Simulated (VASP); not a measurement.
# HfCdO3 (Pm-3m) in VASP: notebook, part 2 of 2

VASP 6.6.1. Earlier steps stand in the parts before.

## 3. Single point, PBEsol

This run uses another cell than the first one, of 13.26 Å³/atom.

File INCAR:

```
SYSTEM = HfCdO3
ALGO     = Normal         ! electronic algorithm
EDIFF    = 1E-6           ! SCF threshold, eV
ENCUT    = 600            ! plane-wave cutoff, eV
GGA      = PS             ! functional
GGA_COMPAT= .FALSE.      
ISIF     = 2              ! what is computed and relaxed
ISMEAR   = -1             ! smearing method
LASPH    = .TRUE.         ! aspherical terms in the spheres
LCHARG   = .FALSE.        ! write CHGCAR
LREAL    = .FALSE.        ! projectors in reciprocal space
LWAVE    = .FALSE.        ! write WAVECAR
NBANDS   = 28             ! bands
NELM     = 120            ! most SCF steps
PREC     = Accurate       ! precision mode
SIGMA    = 0.01           ! smearing width, eV
```

File KPOINTS:

```
k-points
0
G
  4 4 4
  0 0 0
```

File POSCAR:

```
HfCdO3
1.0
    4.0473801373      0.0000000000      0.0000000000
    0.0000000000      4.0473801373      0.0000000000
    0.0000000000      0.0000000000      4.0473801373
Hf Cd O
1 1 3
Direct
    0.0000000000      0.0000000000      0.0000000000
    0.5000000000      0.5000000000      0.5000000000
    0.5000000000      0.5000000000      0.0000000000
    0.0000000000      0.5000000000      0.5000000000
    0.5000000000      0.0000000000      0.5000000000
```

Potentials or basis: VASP PAW PBE potentials, release 64 (Hf_pv, Cd, O).

Command:

```sh
cat potpaw_PBE.64/Hf_pv/POTCAR potpaw_PBE.64/Cd/POTCAR potpaw_PBE.64/O/POTCAR > POTCAR
mpirun -np 1 vasp_std > vasp.out
```

OUTCAR:

```text
SYSTEM = HfCdO3
   EDIFF = 1E-6
   ENCUT = 600
   GGA = PS
   ISIF = 2
   ISMEAR = -1
   LASPH = .TRUE.
   LREAL = .FALSE.
   NELM = 120
   PREC = Accurate

 ion  position               nearest neighbor table
   1  0.000  0.000  0.000-   3 2.86   4 2.86   5 2.86   4 2.86   5 2.86   3 2.86   4 2.86   4 2.86
                             3 2.86   5 2.86   5 2.86   3 2.86   2 3.51   2 3.51   2 3.51   2 3.51
   2  0.500  0.500  0.500-   3 2.02   4 2.02   5 2.02   3 2.02   5 2.02   4 2.02   1 3.51   1 3.51
                             1 3.51   1 3.51   1 3.51   1 3.51   1 3.51   1 3.51
   3  0.500  0.500  0.000-   2 2.02   2 2.02   1 2.86   1 2.86   1 2.86   1 2.86
   4  0.000  0.500  0.500-   2 2.02   2 2.02   1 2.86   1 2.86   1 2.86   1 2.86
   5  0.500  0.000  0.500-   2 2.02   2 2.02   1 2.86   1 2.86   1 2.86   1 2.86

  LATTYP: Found a simple cubic cell.
 ALAT       =     4.0473801373

  Lattice vectors:

 A1 = (   4.0473801373,   0.0000000000,   0.0000000000)
 A2 = (   0.0000000000,   4.0473801373,   0.0000000000)
 A3 = (   0.0000000000,   0.0000000000,   4.0473801373)

Analysis of symmetry for initial positions (statically):
=====================================================================
[... 165 lines left out ...]
 cond. band min:       4.3673908198   @ k =   0.2500   0.2500   0.0000
 fundamental gap:      0.0565083852
 Fermi energy:         4.3336079553

 k-point     1 :       0.0000    0.0000    0.0000
  band No.  band energies     occupation
      1     -29.8294      2.00000
      2     -29.8294      2.00000
      3     -29.8294      2.00000
      4     -15.1750      2.00000
      5     -14.0060      2.00000
      6     -14.0060      2.00000
[... 299 lines left out ...]
     27      12.3147      0.00000
     28      12.3147      0.00000

------------------------ aborting loop because EDIFF is reached ----------------------------------------

  FORCE on cell =-STRESS in cart. coord.  units (eV):
  Direction    XX          YY          ZZ          XY          YZ          ZX
  --------------------------------------------------------------------------------------
  -------------------------------------------------------------------------------------
  Total        0.7184812      0.7184812      0.7184812      0.0000000      0.0000000      0.0000000
  in kB       17.3621692     17.3621692     17.3621692      0.0000000      0.0000000      0.0000000
  external PRESSURE =      17.3621692 kB  Pullay stress =       0.0000000 kB

 VOLUME and BASIS-vectors are now :
 -----------------------------------------------------------------------------
  energy-cutoff  :      600.00
  volume of cell :       66.30
      direct lattice vectors                 reciprocal lattice vectors
     4.047380137  0.000000000  0.000000000     0.247073407  0.000000000  0.000000000
     0.000000000  4.047380137  0.000000000     0.000000000  0.247073407  0.000000000
     0.000000000  0.000000000  4.047380137     0.000000000  0.000000000  0.247073407

 POSITION                                       TOTAL-FORCE (eV/Angst)
 -----------------------------------------------------------------------------------
      0.00000      0.00000      0.00000         0.000000      0.000000      0.000000
      2.02369      2.02369      2.02369         0.000000      0.000000      0.000000
      2.02369      2.02369      0.00000         0.000000      0.000000      0.000000
      0.00000      2.02369      2.02369         0.000000      0.000000      0.000000
      2.02369      0.00000      2.02369         0.000000      0.000000      0.000000
 -----------------------------------------------------------------------------------
    total drift:                                0.000000     -0.000000     -0.000000

  FREE ENERGIE OF THE ION-ELECTRON SYSTEM (eV)
  ---------------------------------------------------
  free  energy   TOTEN  =       -29.9237254493 eV

  energy  without entropy=      -29.9217275388  energy(sigma->0) =      -29.92272649
```

OSZICAR:

```text
N       E                     dE             d eps       ncg     rms          rms(c)
DAV:   1     0.295622905757E+03    0.29562E+03   -0.23798E+04   560   0.159E+03
DAV:   2    -0.186685216487E+02   -0.31429E+03   -0.30000E+03   636   0.385E+02
DAV:   3    -0.399874683664E+02   -0.21319E+02   -0.21127E+02   640   0.970E+01
[... 11 lines left out ...]
DAV:  15    -0.299237831846E+02    0.17400E-04   -0.21856E-05   604   0.316E-02    0.131E-01
DAV:  16    -0.299238021896E+02   -0.19005E-04   -0.44654E-05   660   0.993E-02    0.163E-01
DAV:  17    -0.299237277762E+02    0.74413E-04   -0.10457E-04   652   0.887E-02    0.527E-02
DAV:  18    -0.299237258487E+02    0.19275E-05   -0.36406E-06   560   0.122E-02    0.407E-02
DAV:  19    -0.299237254493E+02    0.39938E-06   -0.25459E-07   288   0.378E-03
   1 F= -.29923725E+02 E0= -.29922726E+02  d E =-.199791E-02
```

stdout:

```text
POSCAR found type information on POSCAR HfCdO
 POSCAR found :  3 types and       5 ions
 scaLAPACK will be used
 -----------------------------------------------------------------------------
|                                                                             |
|                                                                             |
|     You enforced a specific xc type in the INCAR file but a different       |
|     I HOPE YOU KNOW WHAT YOU ARE DOING!                                     |
|                                                                             |
 -----------------------------------------------------------------------------

 LDA part: xc-table for (Slater+PW92), standard interpolation
 POSCAR, INCAR and KPOINTS ok, starting setup
 FFT: planning ... GRIDC
 FFT: planning ... GRID_SOFT
 FFT: planning ... GRID
 WAVECAR not read
 entering main loop
```

Wall time 47 s (1 thread of Intel Xeon 8259CL, shared host); peak memory 0.19 GiB.

Results:

```yaml
Free_energy: -29.9237 eV
Pressure: 1.7 GPa
Band_gap_on_the_k_mesh: zero (bands 20 and 21 overlap by 1.60 eV)
```

Levels at points of the mesh, in eV from the Fermi level:
| k point | band 17 | band 18 | band 19 | band 20 | band 21 | band 22 | band 23 | band 24 |
| --- | --- | --- | --- | --- | --- | --- | --- | --- |
| (0.00, 0.00, 0.00) | -3.16 | -2.68 | -2.68 | -2.68 | -1.16 | -0.97 | -0.97 | 0.33 |
| (0.50, 0.00, 0.00) | -3.10 | -2.77 | -2.77 | -1.81 | 0.23 | 0.30 | 0.88 | 1.72 |
| (0.50, 0.50, 0.00) | -3.34 | -3.34 | -2.40 | 0.45 | 0.66 | 0.97 | 1.46 | 1.72 |
| (0.50, 0.50, 0.50) | -2.14 | -2.14 | -0.02 | -0.02 | -0.02 | 0.98 | 0.98 | 0.98 |

Caveat: the k points lie up to 0.39 Å⁻¹ apart, too coarse for converged energies and pressures of a metal; the PAW data sets were made with another functional, which shifts forces and pressure a little; spin-orbit coupling is left out, which moves the levels of the heavy elements.

The gap in the log of VASP goes by the Fermi energy; the results here count the filled bands.